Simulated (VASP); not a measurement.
# Nb6Cd (Pm-3m) in VASP: single point with PBE

Aim: the single point of Nb6Cd with PBE.

Everything below comes from runs of VASP 6.6.1. Logs are shortened: lines on timing, memory, paths and dates and some standing lists are left out, and cuts for length are marked.

## Step 1: The cell of the first run

Symmetry: Pm-3m, No. 221, cubic system. Conventional cell: a = 6.248 Å, b = 6.248 Å, c = 6.248 Å, α = 90.00°, β = 90.00°, γ = 90.00°. Around Nb (site symmetry 4mm) lie 5 Nb at 2.44 to 2.70 Å.

The cell was built by a generator and needn't be a form met in nature.

## Step 2: Single point, PBE (species swapped into the CeB6 type (Pm-3m, No. 221))

File INCAR:

```
  PREC = Accurate
  ENCUT = 520
  EDIFF = 1E-6
  ISMEAR = 0
  SIGMA = 0.1
  LREAL = F
  LASPH = T
  NELM = 100
  ALGO = Fast
  ISIF = 2
  LWAVE = F
  LCHARG = T
  GGA = PE
  LELF = T
  LVHAR = T
  NBANDS = 54
```

File KPOINTS:

```
Automatic mesh
0
Gamma
  6 6 6
```

File POSCAR:

```
Nb6Cd
1.0
    6.2484653859      0.0000000000      0.0000000000
    0.0000000000      6.2484653859      0.0000000000
    0.0000000000      0.0000000000      6.2484653859
Nb Cd
6 1
Direct
    0.0000000000      0.0000000000      0.6949672298
    0.0000000000      0.0000000000      0.3050327702
    0.0000000000      0.6949672298      0.0000000000
    0.0000000000      0.3050327702      0.0000000000
    0.3050327702      0.0000000000      0.0000000000
    0.6949672298      0.0000000000      0.0000000000
    0.5000000000      0.5000000000      0.5000000000
```

Potentials or basis: VASP PAW PBE potentials, release 64 (Nb_sv, Cd).

Started as:

```
cat potpaw_PBE.64/Nb_sv/POTCAR potpaw_PBE.64/Cd/POTCAR > POTCAR
mpirun -np 1 vasp_std > vasp.out
```

OUTCAR:

```text
PREC = Accurate
   ENCUT = 520
   EDIFF = 1E-6
   ISMEAR = 0
   LREAL = F
   LASPH = T
   NELM = 100
   ISIF = 2
   GGA = PE

 ion  position               nearest neighbor table
   1  0.000  0.000  0.695-   2 2.44   3 2.70   4 2.70   5 2.70   6 2.70
   2  0.000  0.000  0.305-   1 2.44   3 2.70   4 2.70   5 2.70   6 2.70
   3  0.000  0.695  0.000-   4 2.44   2 2.70   1 2.70   5 2.70   6 2.70
   4  0.000  0.305  0.000-   3 2.44   2 2.70   1 2.70   5 2.70   6 2.70
   5  0.305  0.000  0.000-   6 2.44   2 2.70   3 2.70   4 2.70   1 2.70
   6  0.695  0.000  0.000-   5 2.44   2 2.70   3 2.70   4 2.70   1 2.70
   7  0.500  0.500  0.500-

  LATTYP: Found a simple cubic cell.
 ALAT       =     6.2484653859

  Lattice vectors:

 A1 = (   6.2484653859,   0.0000000000,   0.0000000000)
 A2 = (   0.0000000000,   6.2484653859,   0.0000000000)
 A3 = (   0.0000000000,   0.0000000000,   6.2484653859)

Analysis of symmetry for initial positions (statically):
=====================================================================
 Subroutine PRICEL returns:
 Original cell was already a primitive cell.

 Routine SETGRP: Setting up the symmetry group for a
 simple cubic supercell.

 Subroutine GETGRP returns: Found 48 space group operations
 (whereof 48 operations were pure point group operations)
 out of a pool of 48 trial point group operations.

The static configuration has the point symmetry O_h .

Analysis of symmetry for dynamics (positions and initial velocities):
=====================================================================
 Subroutine PRICEL returns:
 Original cell was already a primitive cell.

 Routine SETGRP: Setting up the symmetry group for a
 simple cubic supercell.

 Subroutine GETGRP returns: Found 48 space group operations
 (whereof 48 operations were pure point group operations)
 out of a pool of 48 trial point group operations.

The dynamic configuration has the point symmetry O_h .

 Subroutine INISYM returns: Found 48 space group operations
 (whereof 48 operations are pure point group operations),
 and found     1 'primitive' translations

----------------------------------------------------------------------------------------

                                     Primitive cell

  volume of cell :     243.9608

  direct lattice vectors                    reciprocal lattice vectors
     6.248465386  0.000000000  0.000000000     0.160039296  0.000000000  0.000000000
     0.000000000  6.248465386  0.000000000     0.000000000  0.160039296  0.000000000
     0.000000000  0.000000000  6.248465386     0.000000000  0.000000000  0.160039296

  length of vectors
     6.248465386  6.248465386  6.248465386     0.160039296  0.160039296  0.160039296

  position of ions in fractional coordinates (direct lattice)
     0.000000000  0.000000000  0.694967230
     0.000000000  0.000000000  0.305032770
     0.000000000  0.694967230  0.000000000
     0.000000000  0.305032770  0.000000000
     0.305032770  0.000000000  0.000000000
     0.694967230  0.000000000  0.000000000
     0.500000000  0.500000000  0.500000000

  ion indices of the primitive-cell ions
   primitive index   ion index
                 1           1
                 2           2
                 3           3
                 4           4
                 5           5
                 6           6
                 7           7

----------------------------------------------------------------------------------------

 KPOINTS: Automatic mesh

Automatic generation of k-mesh.
 Grid dimensions read from file:
 generate k-points for:    6    6    6

 Generating k-lattice:

  Cartesian coordinates                     Fractional coordinates (reciprocal lattice)
     0.026673216  0.000000000  0.000000000     0.166666667  0.000000000  0.000000000
     0.000000000  0.026673216  0.000000000     0.000000000  0.166666667  0.000000000
     0.000000000  0.000000000  0.026673216     0.000000000  0.000000000  0.166666667

  Length of vectors
     0.026673216  0.026673216  0.026673216

  Shift w.r.t. Gamma in fractional coordinates (k-lattice)
     0.000000000  0.000000000  0.000000000

 Subroutine IBZKPT returns following result:
 ===========================================

 Found     20 irreducible k-points:

 Following reciprocal coordinates:
            Coordinates               Weight
  0.000000  0.000000  0.000000      1.000000
  0.166667  0.000000  0.000000      6.000000
  0.333333  0.000000  0.000000      6.000000
  0.500000  0.000000  0.000000      3.000000
  0.166667  0.166667  0.000000     12.000000
  0.333333  0.166667  0.000000     24.000000
[... 12 lines left out ...]
  0.500000  0.500000  0.333333      6.000000
  0.500000  0.500000  0.500000      1.000000
   k-points           NKPTS =     20   k-points in BZ     NKDIM =     20   number of bands    NBANDS=     54
   number of dos      NEDOS =    301   number of ions     NIONS =      7
   total plane-waves  NPLWV = 110592
   dimension x,y,z NGX =    48 NGY =   48 NGZ =   48
   dimension x,y,z NGXF=    96 NGYF=   96 NGZF=   96
   ions per type =               6   1
   NGX,Y,Z   is equivalent  to a cutoff of  12.77, 12.77, 12.77 a.u.
   NGXF,Y,Z  is equivalent  to a cutoff of  25.54, 25.54, 25.54 a.u.
 SYSTEM =  unknown system
   PREC   = accura    normal or accurate (medium, high low for compatibility)
   ISTART =      0    job   : 0-new  1-cont  2-samecut
   ICHARG =      2    charge: 1-file 2-atom 10-const
   ISPIN  =      1    spin polarized calculation?
   LNONCOLLINEAR =      F non collinear calculations
   LSORBIT =      F    spin-orbit coupling
   LASPH  =      T    aspherical Exc in radial PAW
   ENCUT  =  520.0 eV  38.22 Ry    6.18 a.u.  11.62 11.62 11.62*2*pi/ulx,y,z
   NELM   =    100;   NELMIN=  2; NELMDL= -5     # of ELM steps
   EDIFF  = 0.1E-05   stopping-criterion for ELM
   LREAL  =      F    real-space projection
   EDIFFG = 0.1E-04   stopping-criterion for IOM
   NSW    =      0    number of steps for IOM
   IBRION =     -1    ionic relax: 0-MD 1-quasi-New 2-CG
   NFREE  =      0    steps in history (QN), initial steepest desc. (CG)
   ISIF   =      2    stress and relaxation
   ISYM   =      2    0-nonsym 1-usesym 2-fastsym
   POTIM  = 0.5000    time-step for ionic-motion
   TEBEG  =    0.0;   TEEND  =   0.0 temperature during run
   PSTRESS=    0.0 pullay stress
   NELECT =      90.0000    total number of electrons
   NUPDOWN=      -1.0000    fix difference up-down
   EMIN   =  10.00;   EMAX   =-10.00  energy-range for DOS
   EFERMI =   0.00;   METHOD = LEGACY
   ISMEAR =     0;   SIGMA  =   0.10  broadening in eV -4-tet -1-fermi 0-gaus
   EFERMI_NEDOS =   21; number of points for ismear=-14 and -15
   IALGO  =     68    algorithm
   IMIX   =      4    mixing-type and parameters
     AMIX     =   0.40;   BMIX     =  1.00
     AMIX_MAG =   1.60;   BMIX_MAG =  1.00
  volume/ion in A,a.u.               =      34.85       235.19
  Fermi-wavevector in a.u.,A,eV,Ry     =   1.174129  2.218781 18.756689  1.378578
  Thomas-Fermi vector in A             =   2.310531
   LORBIT       =      0    0 simple, 1 ext, 2 COOP (PROOUT), +10 PAW based schemes
   GGA     = PE    functional components
   LHFCALC =     F    Hartree Fock is set to
   AEXX    =    0.0000 exact exchange contribution
   IVDW    =     0    specifies the selected vdW correction
   LEPSILON=     F    determine dielectric tensor
   LRPA    =     F    only Hartree local field effects (RPA)
 non-spin polarized calculation
 RMM-DIIS sequential band-by-band and
 Gauss-broadening in eV      SIGMA  =   0.10
  energy-cutoff  :      520.00
  volume of cell :      243.96
 maximum number of plane-waves:      6704
 NGX is ok and might be reduce to    48
   NGX = 23   NGY = 23   NGZ = 23

 number of electron      90.0000012 magnetization

 Free energy of the ion-electron system (eV)
  ---------------------------------------------------
  ext. energy  EPLUGINS =         0.00000000
  ---------------------------------------------------
  free energy    TOTEN  =       -45.64404525 eV

  energy without entropy =      -45.57716171  energy(sigma->0) =      -45.61060348

 E-fermi :   3.4435     XC(G=0):  -8.6552

 val. band max:        3.4432610916   @ k =   0.3333   0.1667   0.0000
 cond. band min:       3.4508444433   @ k =   0.3333   0.3333   0.3333
 fundamental gap:      0.0075833517
 Fermi energy:         3.4434725385

 k-point     1 :       0.0000    0.0000    0.0000
  band No.  band energies     occupation
      1     -51.3582      2.00000
      2     -51.0706      2.00000
      3     -51.0706      2.00000
      4     -50.8801      2.00000
      5     -50.8801      2.00000
      6     -50.8801      2.00000
[... 46 lines left out ...]
     53       4.9368      0.00000
     54       4.9368      0.00000

 k-point     2 :       0.1667    0.0000    0.0000
  band No.  band energies     occupation
      1     -51.3484      2.00000
      2     -51.0940      2.00000
      3     -51.0706      2.00000
      4     -50.8801      2.00000
      5     -50.8801      2.00000
      6     -50.8665      2.00000
[... 46 lines left out ...]
     53       5.0792      0.00000
     54       5.2248      0.00000

 k-point     3 :       0.3333    0.0000    0.0000
  band No.  band energies     occupation
      1     -51.3242      2.00000
      2     -51.1401      2.00000
      3     -51.0706      2.00000
      4     -50.8801      2.00000
      5     -50.8801      2.00000
      6     -50.8445      2.00000
[... 46 lines left out ...]
     53       5.3473      0.00000
     54       5.7540      0.00000
[... 856 lines left out ...]
 k-point    19 :       0.5000    0.5000    0.3333
  band No.  band energies     occupation
      1     -51.1955      2.00000
      2     -51.1658      2.00000
      3     -51.1658      2.00000
      4     -51.0400      2.00000
      5     -50.7931      2.00000
      6     -50.7794      2.00000
[... 46 lines left out ...]
     53       4.1376      0.00000
     54       5.5135      0.00000

 k-point    20 :       0.5000    0.5000    0.5000
  band No.  band energies     occupation
      1     -51.1658      2.00000
      2     -51.1658      2.00000
      3     -51.1658      2.00000
      4     -51.0835      2.00000
      5     -50.7794      2.00000
      6     -50.7794      2.00000
[... 46 lines left out ...]
     53       4.1388      0.00000
     54       5.5890      0.00000

------------------------ aborting loop because EDIFF is reached ----------------------------------------

  FORCE on cell =-STRESS in cart. coord.  units (eV):
  Direction    XX          YY          ZZ          XY          YZ          ZX
  --------------------------------------------------------------------------------------
  -------------------------------------------------------------------------------------
  Total       -0.4210430     -0.4210430     -0.4210430      0.0000000      0.0000000     -0.0000000
  in kB       -2.7651385     -2.7651385     -2.7651385      0.0000000      0.0000000     -0.0000000
  external PRESSURE =      -2.7651385 kB  Pullay stress =       0.0000000 kB

 VOLUME and BASIS-vectors are now :
 -----------------------------------------------------------------------------
  energy-cutoff  :      520.00
  volume of cell :      243.96
      direct lattice vectors                 reciprocal lattice vectors
     6.248465386  0.000000000  0.000000000     0.160039296  0.000000000  0.000000000
     0.000000000  6.248465386  0.000000000     0.000000000  0.160039296  0.000000000
     0.000000000  0.000000000  6.248465386     0.000000000  0.000000000  0.160039296

 POSITION                                       TOTAL-FORCE (eV/Angst)
 -----------------------------------------------------------------------------------
      0.00000      0.00000      4.34248         0.000000     -0.000000      0.031049
      0.00000      0.00000      1.90599         0.000000     -0.000000     -0.031049
      0.00000      4.34248      0.00000         0.000000      0.031049      0.000000
      0.00000      1.90599      0.00000         0.000000     -0.031049     -0.000000
      1.90599      0.00000      0.00000        -0.031049     -0.000000      0.000000
      4.34248      0.00000      0.00000         0.031049     -0.000000     -0.000000
      3.12423      3.12423      3.12423         0.000000     -0.000000     -0.000000
 -----------------------------------------------------------------------------------
    total drift:                                0.000000     -0.000000      0.000000

  FREE ENERGIE OF THE ION-ELECTRON SYSTEM (eV)
  ---------------------------------------------------
  free  energy   TOTEN  =       -45.6440452532 eV

  energy  without entropy=      -45.5771617058  energy(sigma->0) =      -45.61060348
```

Run time: 14 min. Hardware: 1 thread of Intel Xeon Platinum 8559C (Emerald Rapids), shared host; peak memory 0.46 GiB.

What came out:

```yaml
Free_energy: -45.6440 eV
Pressure: -0.3 GPa
Largest_force: 0.031 eV/Å
Band_gap_on_the_k_mesh: none (metal or under the smearing width)
```

Forces on the atoms (eV/Å):
```
Nb   0.000  0.000  0.031
Nb   0.000  0.000 -0.031
Nb   0.000  0.031  0.000
Nb   0.000 -0.031  0.000
Nb  -0.031  0.000  0.000
Nb   0.031  0.000  0.000
Cd   0.000  0.000  0.000
```

Levels at points of the mesh, in eV from the Fermi level:
| k point | band 42 | band 43 | band 44 | band 45 | band 46 | band 47 | band 48 | band 49 |
| --- | --- | --- | --- | --- | --- | --- | --- | --- |
| (0.00, 0.00, 0.00) | -0.62 | -0.62 | -0.50 | 0.18 | 0.18 | 0.18 | 0.37 | 0.37 |
| (0.50, 0.00, 0.00) | -0.73 | -0.26 | -0.12 | -0.12 | 0.09 | 0.31 | 0.31 | 0.37 |
| (0.50, 0.50, 0.00) | -0.56 | -0.41 | -0.35 | -0.35 | 0.03 | 0.03 | 0.69 | 0.69 |
| (0.50, 0.50, 0.50) | -0.63 | -0.30 | -0.30 | -0.06 | -0.06 | -0.06 | -0.05 | -0.05 |
